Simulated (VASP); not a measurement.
Data:

```yaml
crystal:
  lattice:
    - [0.00000, 3.15879, 3.15879]
    - [3.15879, 0.00000, 3.15879]
    - [3.15879, 3.15879, 0.00000]
  atoms:
    - { symbol: K, position: [0.00000, 0.00000, 0.00000] }
    - { symbol: Cl, position: [0.50000, 0.50000, 0.50000] }
```

The numbers are results of PBE GGA, VASP's PBE PAW potentials (set 64) (plane waves; VASP), not measurements. Numerical set-up: 520 eV cut-off, 7×7×7 Γ-centred mesh, Gaussian smearing of 0.050 eV, potentials K_sv Cl.

### Question
The job: KCl (rock salt), 2 atoms, PBE, static run, 520 eV, 7×7×7 Γ-centred mesh. Roughly how much core time does it take on a busy server core?

### Answer
About 20 core-seconds (one run on a shared machine, a rough figure). It had 20 irreducible k-points, 12 bands, up to 1720 plane waves and 13 electronic steps.

The compound is KCl in the rock salt structure. This cell is one point of a volume scan, at 0.97 of the reference volume.
